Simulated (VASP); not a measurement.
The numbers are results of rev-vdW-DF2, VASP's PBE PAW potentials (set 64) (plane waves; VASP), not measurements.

The input files of a VASP run:

File POSCAR:
```
Ni3Al
1
    3.6137788916     0.0000000000     0.0000000000
    0.0000000000     3.6137788916     0.0000000000
    0.0000000000     0.0000000000     3.6137788916
Al Ni
1 3
Direct
  0.0000000000   0.0000000000   0.0000000000
  0.0000000000   0.5000000000   0.5000000000
  0.5000000000   0.0000000000   0.5000000000
  0.5000000000   0.5000000000   0.0000000000
```

INCAR:
```
SYSTEM=Ni3Al
PREC=Accurate; ENCUT=520; LREAL=F
LASPH=T
EDIFF=1E-7; NELM=100; ALGO=Normal
LMAXMIX=4
ISMEAR=1; SIGMA=0.1
GGA=MK; LUSE_VDW=T; AGGAC=0.0
PARAM1=0.1234568; PARAM2=0.7114; ZAB_VDW=-1.8867
MAGMOM=-0.0 3*0.2
ISPIN=2
ISIF=2
LWAVE=F; LCHARG=F; LORBIT=10
```

**KPOINTS**
```
Automatic
0
G
  9 9 9
0 0 0
```

POTCAR, in this order: Al Ni (PBE.64 set). Program: vasp_std.

The resulting files:

File OSZICAR:
```
       N       E                     dE             d eps       ncg     rms          rms(c)
DAV:   1     0.198568738353E+03    0.19857E+03   -0.14686E+04  2808   0.208E+03
DAV:   2    -0.684934721714E+01   -0.20542E+03   -0.19905E+03  2804   0.369E+02
DAV:   3    -0.173995956053E+02   -0.10550E+02   -0.95895E+01  3036   0.109E+02
DAV:   4    -0.177013708234E+02   -0.30178E+00   -0.29600E+00  3172   0.171E+01
DAV:   5    -0.177098658444E+02   -0.84950E-02   -0.84934E-02  3380   0.265E+00    0.186E+01
DAV:   6    -0.192951890950E+02   -0.15853E+01   -0.75248E+01  3164   0.140E+02    0.214E+01
DAV:   7    -0.137958615213E+02    0.54993E+01   -0.21662E+01  3116   0.757E+01    0.196E+00
DAV:   8    -0.137933339579E+02    0.25276E-02   -0.51725E-01  3064   0.587E+00    0.141E+00
DAV:   9    -0.137724099413E+02    0.20924E-01   -0.52978E-02  3632   0.327E+00    0.724E-01
DAV:  10    -0.137732031395E+02   -0.79320E-03   -0.16903E-03  3168   0.431E-01    0.714E-01
DAV:  11    -0.137736730141E+02   -0.46987E-03   -0.97931E-05  4104   0.114E-01    0.725E-01
DAV:  12    -0.137644789209E+02    0.91941E-02   -0.26423E-02  3328   0.282E+00    0.371E-01
DAV:  13    -0.137660977679E+02   -0.16188E-02   -0.48837E-03  3328   0.136E+00    0.308E-01
DAV:  14    -0.137651325655E+02    0.96520E-03   -0.34304E-03  3316   0.103E+00    0.115E-01
DAV:  15    -0.137652680772E+02   -0.13551E-03   -0.24822E-04  2980   0.222E-01    0.747E-02
DAV:  16    -0.137652161920E+02    0.51885E-04   -0.83447E-05  3504   0.161E-01    0.216E-02
DAV:  17    -0.137652149666E+02    0.12254E-05   -0.29742E-05  3416   0.730E-02    0.710E-03
DAV:  18    -0.137652172142E+02   -0.22476E-05   -0.29689E-06  3144   0.235E-02    0.915E-03
DAV:  19    -0.137652163664E+02    0.84774E-06   -0.23174E-06  3280   0.282E-02    0.155E-03
DAV:  20    -0.137652163142E+02    0.52237E-07   -0.17153E-07  1820   0.678E-03
   1 F= -.13765216E+02 E0= -.13765079E+02  d E =-.412877E-03  mag=    -0.0001
```

### OUTCAR
```
------------------------ aborting loop because EDIFF is reached ----------------------------------------
  FORCE on cell =-STRESS in cart. coord.  units (eV):
  Direction    XX          YY          ZZ          XY          YZ          ZX
  --------------------------------------------------------------------------------------
  Total       -2.8995582     -2.8995582     -2.8995582      0.0000000      0.0000000      0.0000000
  in kB      -98.4368433    -98.4368433    -98.4368433      0.0000000      0.0000000      0.0000000
  external PRESSURE =     -98.4368433 kB  Pullay stress =       0.0000000 kB
  volume of cell :       47.19
      direct lattice vectors                 reciprocal lattice vectors
     3.613778892  0.000000000  0.000000000     0.276718645  0.000000000  0.000000000
     0.000000000  3.613778892  0.000000000     0.000000000  0.276718645  0.000000000
     0.000000000  0.000000000  3.613778892     0.000000000  0.000000000  0.276718645
 POSITION                                       TOTAL-FORCE (eV/Angst)
 -----------------------------------------------------------------------------------
      0.00000      0.00000      0.00000         0.000000      0.000000      0.000000
      0.00000      1.80689      1.80689         0.000000      0.000000      0.000000
      1.80689      0.00000      1.80689         0.000000      0.000000      0.000000
      1.80689      1.80689      0.00000         0.000000      0.000000      0.000000
 -----------------------------------------------------------------------------------
    total drift:                                0.000000      0.000000      0.000000
  FREE ENERGIE OF THE ION-ELECTRON SYSTEM (eV)
  ---------------------------------------------------
  free  energy   TOTEN  =       -13.7652163142 eV

  energy  without entropy=      -13.7648034373  energy(sigma->0) =      -13.76507869

 total charge

# of ion       s       p       d       tot
------------------------------------------
    1        0.401   0.372   0.000   0.773
    2        0.477   0.474   8.384   9.335
    3        0.477   0.474   8.384   9.335
    4        0.477   0.474   8.384   9.335
--------------------------------------------------
tot          1.832   1.795  25.152  28.778

 magnetization (x)

# of ion       s       p       d       tot
------------------------------------------
    1       -0.000  -0.000   0.000  -0.000
    2       -0.000  -0.000  -0.000  -0.000
    3       -0.000  -0.000  -0.000  -0.000
    4       -0.000  -0.000  -0.000  -0.000
--------------------------------------------------
tot         -0.000  -0.000  -0.000  -0.000
```
(Selected blocks of OUTCAR.)

The compound is Ni3Al in the L1_2 structure. This cell is one point of a volume scan, at 1.06 of the reference volume. The run started from small moments of 0.2 μB on each Ni and ended non-magnetic. Ni3Al is a weak ferromagnet, so this may not be the lowest state, and the zero moment shouldn't be read as the functional's prediction without a run from larger starting moments.
